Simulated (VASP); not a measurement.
Computed with PBE GGA, VASP's PBE PAW potentials (set 64) (plane waves; VASP 6.6.1). Each cell was relaxed at this level.

Without a dispersion term in the relaxation, distances and binding between the weakly bound layers, chains or molecules are unreliable, and so is what depends on them.

Task: Which of these has an unstable (imaginary) optical mode at Γ at this level?
(A) PbSe, Fm-3m (225)
(B) TiO2, P4_2/mnm (136)
(C) MoSe2, P6_3/mmc (194)
(D) HfS2, P-3m1 (164)

Result: B, TiO2, P4_2/mnm (136). Its optical Γ-point modes are 100i, 48i (×2), 10, 151, 357 (×2), 358, 417, 429 (×2), 470 (×2), 568, 770 cm⁻¹. The instability is a miss of PBE at its own relaxed cell: real rutile is an incipient ferroelectric, with soft but stable polar modes.
